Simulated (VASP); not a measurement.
Calculation: HSE06 screened hybrid, VASP's PBE PAW potentials (set 64) (plane waves; VASP).

VASP input:

### KPOINTS
```
Automatic mesh
0
Gamma
1 1 1
0 0 0
```

**POSCAR**
```
Ga35N37
21.1125680
  0.2305886187  -0.3993911976   0.0000000000
  0.2305886187   0.3993911976   0.0000000000
  0.0000000000   0.0000000000   0.4999999991
Ga N
35 37
Direct
  0.2222616178   0.1112241971   0.2498321437
  0.1112195443   0.2215844199   0.0011034745
  0.2216826786   0.1098064162   0.7508967826
  0.1117020078   0.2231033187   0.4972287634
  0.2234750367   0.4447833399   0.2552971374
  0.1112055594   0.5559904202   0.0009709935
  0.2061055457   0.4363985291   0.7509577104
  0.1117337636   0.5551285013   0.4972767578
  0.2220690950   0.7772068736   0.2498696680
  0.1109780681   0.8887976712   0.0008267596
  0.2216228947   0.7785941661   0.7509244787
  0.1111256990   0.8888989627   0.4989038219
  0.5553176375   0.1108597771   0.2506031241
  0.4439995387   0.2218219798   0.0011893341
  0.5565759418   0.1116573593   0.7500545998
  0.4447545702   0.2227952000   0.4977498838
  0.5544970732   0.4449736007   0.2558400139
  0.4445053238   0.5554991647   0.0024022055
  0.5641990531   0.4362408912   0.7510448163
  0.5543903919   0.7758321129   0.2557803047
  0.4438590754   0.8886956047   0.0011839709
  0.5641230601   0.7947383987   0.7511033014
  0.4446525656   0.8883690370   0.4977319290
  0.8886450688   0.1107100834   0.2505226177
  0.7777852345   0.2222152876   0.0006859440
  0.8891231846   0.1117367183   0.7500077874
  0.7778921993   0.2222161935   0.4973036064
  0.8886982031   0.4442766207   0.2505473517
  0.7782153241   0.5558752303   0.0011122884
  0.8891092504   0.4439810229   0.7499613780
  0.7774045598   0.5553400273   0.4978120215
  0.8880406283   0.7771736691   0.2498839784
  0.7780710252   0.8886391219   0.0012447220
  0.8905748142   0.7786413440   0.7510299801
  0.7773637620   0.8886585362   0.4978504342
  0.2219950952   0.1104614895   0.4381060275
  0.1115319141   0.2227778253   0.1879409197
  0.2222616985   0.1109685558   0.9384467187
  0.1115944442   0.2209840356   0.6875670854
  0.2077448369   0.4371540609   0.4383243459
  0.1114457449   0.5549780571   0.1878556409
  0.2239589045   0.4451881584   0.9357862560
  0.1115344499   0.5572519957   0.6875362106
  0.2219511474   0.7781146458   0.4382119409
  0.1106478357   0.8885579331   0.1882468651
  0.2221704536   0.7777729632   0.9384154050
  0.1112631257   0.8890276050   0.6880244045
  0.5552308749   0.1107994928   0.4382330642
  0.4445779103   0.2229389106   0.1881428888
  0.5554543081   0.1110449543   0.9379387748
  0.4431131031   0.2206235580   0.6878828542
  0.5625294782   0.4376320418   0.4394778722
  0.4443092434   0.5553413538   0.1888613410
  0.4460657976   0.5564701975   0.5419065099
  0.5548020434   0.4452565405   0.9357904290
  0.4474184762   0.5572707417   0.6592878449
  0.5625202540   0.7913904312   0.4393885980
  0.4444472456   0.8880461316   0.1881953873
  0.5546825077   0.7760563538   0.9357787173
  0.4431330197   0.8892646455   0.6878829281
  0.8889886935   0.1107181983   0.4381202227
  0.7776227899   0.2220031998   0.1880123865
  0.8889130687   0.1110097295   0.9379636785
  0.7780950937   0.2223520227   0.6873437814
  0.8890689376   0.4448340592   0.4380596955
  0.7764134164   0.5548298597   0.1880642528
  0.8890362601   0.4444354220   0.9377945820
  0.7799172518   0.5571742090   0.6879973060
  0.8895104105   0.7780836498   0.4382526619
  0.7762655887   0.8878080079   0.1881585280
  0.8888136946   0.7776220603   0.9385515363
  0.7797858859   0.8892991058   0.6880782539
```

INCAR:
```
# general
SYSTEM   = Ga35N37
PREC     = Normal
ENCUT    = 400
LREAL    = Auto
LASPH    = .True.
ISYM     = 0
NELECT   = 291.0

# electronic loop
EDIFF    = 1E-5
NELM     = 50
NELMIN   = 4
ALGO     = Normal
LMAXMIX  = 4

# smearing
ISMEAR   = 0
SIGMA    = 0.05

# functional
GGA      = PE
LHFCALC  = .True.
AEXX     = 0.25
HFSCREEN = 0.2
PRECFOCK = Fast

# spin
ISPIN    = 2
MAGMOM   = 72*0.0139
NUPDOWN  = 1

# ions
ISIF     = 0

# output
LWAVE    = .False.
LCHARG   = .False.
LORBIT   = 10
```

POTCAR, in this order: Ga N (PBE.64 set). Program: vasp_gam. Read from the step before: WAVECAR.

The resulting files:

### OSZICAR
```
       N       E                     dE             d eps       ncg     rms          rms(c)
DAV:   1    -0.522006922366E+03   -0.52201E+03   -0.22433E+01   760   0.124E+01    0.950E+00
DAV:   2    -0.522108361253E+03   -0.10144E+00   -0.78946E-01   856   0.182E+00    0.638E+00
DAV:   3    -0.522081227910E+03    0.27133E-01   -0.12661E-01   856   0.802E-01    0.381E+00
DAV:   4    -0.522053682353E+03    0.27546E-01   -0.27364E-02   856   0.459E-01    0.218E+00
DAV:   5    -0.522050128617E+03    0.35537E-02   -0.19002E-02   872   0.290E-01    0.120E+00
DAV:   6    -0.522046849521E+03    0.32791E-02   -0.32886E-03   968   0.171E-01    0.668E-01
DAV:   7    -0.522046582061E+03    0.26746E-03   -0.20756E-03   856   0.104E-01    0.366E-01
DAV:   8    -0.522046178591E+03    0.40347E-03   -0.46109E-04   928   0.646E-02    0.205E-01
DAV:   9    -0.522046178762E+03   -0.17129E-06   -0.31899E-04   848   0.378E-02    0.112E-01
DAV:  10    -0.522046135347E+03    0.43415E-04   -0.67625E-05   808   0.243E-02    0.615E-02
DAV:  11    -0.522046145112E+03   -0.97647E-05   -0.54598E-05   776   0.149E-02
   1 F= -.52204615E+03 E0= -.52204615E+03  d E =-.447553E-14  mag=     1.0000
```

### OUTCAR
```
------------------------ aborting loop because EDIFF is reached ----------------------------------------
  volume of cell :      866.68
      direct lattice vectors                 reciprocal lattice vectors
     4.868317892 -8.432173817  0.000000000     0.102704879 -0.059296690  0.000000000
     4.868317892  8.432173817  0.000000000     0.102704879  0.059296690  0.000000000
     0.000000000  0.000000000 10.556283981     0.000000000  0.000000000  0.094730305
  FREE ENERGIE OF THE ION-ELECTRON SYSTEM (eV)
  ---------------------------------------------------
  free  energy   TOTEN  =      -522.0461451116 eV

  energy  without entropy=     -522.0461451116  energy(sigma->0) =     -522.04614511

  exchange ACFDT corr.  =         0.00000000  see jH, gK, PRB 81, 115126

 total charge

# of ion       s       p       d       tot
------------------------------------------
    1        1.020   1.396   0.382   2.798
    2        1.022   1.387   0.378   2.787
    3        1.021   1.405   0.388   2.813
    4        1.028   1.439   0.405   2.872
    5        1.019   1.395   0.386   2.800
    6        1.022   1.387   0.379   2.788
    7        1.055   1.318   0.351   2.724
    8        1.028   1.439   0.405   2.873
    9        1.020   1.394   0.381   2.796
   10        1.022   1.400   0.384   2.807
   11        1.021   1.404   0.388   2.812
   12        1.021   1.407   0.389   2.816
   13        1.018   1.387   0.379   2.785
   14        1.022   1.386   0.378   2.786
   15        1.024   1.400   0.383   2.807
   16        1.028   1.437   0.404   2.869
   17        1.019   1.390   0.383   2.792
   18        1.021   1.391   0.383   2.796
   19        1.051   1.326   0.354   2.730
   20        1.019   1.391   0.383   2.793
   21        1.022   1.385   0.378   2.784
   22        1.051   1.328   0.355   2.733
   23        1.028   1.438   0.404   2.870
   24        1.018   1.386   0.379   2.784
   25        1.020   1.395   0.383   2.797
   26        1.024   1.398   0.382   2.805
   27        1.016   1.389   0.381   2.787
   28        1.018   1.388   0.380   2.786
   29        1.022   1.386   0.378   2.786
   30        1.025   1.400   0.383   2.807
   31        1.027   1.439   0.405   2.871
   32        1.020   1.394   0.381   2.796
   33        1.022   1.386   0.378   2.785
   34        1.021   1.405   0.388   2.814
   35        1.027   1.439   0.405   2.871
   36        1.233   2.458   0.000   3.690
   37        1.236   2.449   0.000   3.685
   38        1.236   2.454   0.000   3.690
   39        1.241   2.448   0.000   3.689
   40        1.250   2.401   0.000   3.651
   41        1.236   2.449   0.000   3.684
   42        1.241   2.439   0.000   3.680
   43        1.241   2.448   0.000   3.689
   44        1.233   2.458   0.000   3.690
   45        1.235   2.453   0.000   3.688
   46        1.236   2.454   0.000   3.690
   47        1.236   2.455   0.000   3.691
   48        1.239   2.454   0.000   3.693
   49        1.236   2.448   0.000   3.684
   50        1.237   2.449   0.000   3.686
   51        1.240   2.450   0.000   3.690
   52        1.252   2.394   0.000   3.646
   53        1.235   2.449   0.000   3.684
   54        1.419   2.113   0.000   3.532
   55        1.240   2.440   0.000   3.681
   56        1.282   2.533   0.000   3.815
   57        1.252   2.393   0.000   3.646
   58        1.236   2.448   0.000   3.684
   59        1.240   2.441   0.000   3.681
   60        1.240   2.450   0.000   3.690
   61        1.239   2.454   0.000   3.693
   62        1.234   2.454   0.000   3.688
   63        1.237   2.448   0.000   3.685
   64        1.238   2.447   0.000   3.685
   65        1.239   2.454   0.000   3.693
   66        1.236   2.448   0.000   3.684
   67        1.237   2.449   0.000   3.686
   68        1.240   2.450   0.000   3.690
   69        1.233   2.458   0.000   3.690
   70        1.236   2.449   0.000   3.684
   71        1.236   2.454   0.000   3.690
   72        1.240   2.450   0.000   3.690
--------------------------------------------------
tot         81.906 139.078  13.421 234.406

 magnetization (x)

# of ion       s       p       d       tot
------------------------------------------
    1        0.009  -0.000  -0.000   0.008
    2        0.009  -0.001  -0.000   0.008
    3        0.009  -0.001  -0.000   0.007
    4        0.004   0.000   0.000   0.005
    5        0.006  -0.000   0.000   0.006
    6        0.009  -0.001  -0.000   0.009
    7        0.016  -0.000   0.000   0.016
    8        0.004   0.001   0.000   0.005
    9        0.009  -0.000  -0.000   0.008
   10        0.010  -0.000  -0.000   0.009
   11        0.009  -0.001  -0.000   0.007
   12        0.006  -0.001  -0.000   0.005
   13        0.009  -0.000  -0.000   0.009
...
```
(Selected blocks of OUTCAR.)

The cell is charged, with a uniform compensating background. The supercell is sampled at Γ alone, which is coarse: total energies, pressure and levels can be off, energies of defects by several tenths of an eV.

The cell is a supercell with a defect, built from GaN (wurtzite): N_Ga, charge -1. The added electron isn't bound to the defect: its moment is spread thinly over all atoms, mostly in s states, as in the conduction band. The run thus describes a neutral antisite plus a delocalised electron, not a localised negative charge state. The cell's shape comes from a PBE relaxation.
